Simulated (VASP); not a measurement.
Write the native input for VASP 6.6.1 that does the following.

```
Task                   : single point
Functional             : PBE
Potentials or basis    : VASP PAW PBE potentials, release 64 (Hg, Sr_sv)
Cutoff                 : 520 eV
k mesh                 : 4 × 4 × 1
Occupations            : gaussian, width 0.1 eV
Spin                   : no spin polarisation
Dipole correction      : no
Further INCAR settings : ALGO = Fast; EDIFF = 1e-06; NBANDS = 30
```

The structure of SrHg lies in POSCAR:

```
SrHg
1.0
    3.9425850000      0.0000000000      0.0000000000
    0.0575530000      3.9429800000      0.0000000000
    0.0000000000      0.0000000000     15.9736230000
Hg Sr
2 2
Direct
    0.0390093776      0.9764949353      0.1894639682
    0.9876750312      0.9920983622      0.4218138240
    0.5226087725      0.4899743341      0.0598797781
    0.5517870693      0.4803151424      0.3093169909
```

The cell was built by a generator and needn't be a form met in nature.

The input as run:

INCAR

```
PREC = Accurate ; ENCUT = 520
EDIFF = 1E-6 ; ISMEAR = 0
SIGMA = 0.1 ; LREAL = False
LASPH = True ; NELM = 100
ALGO = Fast ; ISIF = 2
LWAVE = False ; LCHARG = True
GGA = PE ; LELF = True
LVHAR = True ; NBANDS = 30
```

KPOINTS

```
Automatic mesh
0
Gamma
  4 4 1
```

Potentials or basis: VASP PAW PBE potentials, release 64 (Hg, Sr_sv).

The run is started by

```bash
$ cat potpaw_PBE.64/Hg/POTCAR potpaw_PBE.64/Sr_sv/POTCAR > POTCAR
$ mpirun -np 1 vasp_std > vasp.out
```

It gave:

```
Largest force          : 0.592 eV/Å
Band gap on the k mesh : none (metal or under the smearing width)
```

Caveat: the k mesh is coarse (spacing up to 0.40 Å⁻¹), so the values aren't converged.

Run time: 79 s on 1 thread of Intel(R) Xeon(R) 6975P-C (Granite Rapids), on a shared host, peak memory 0.34 GiB.
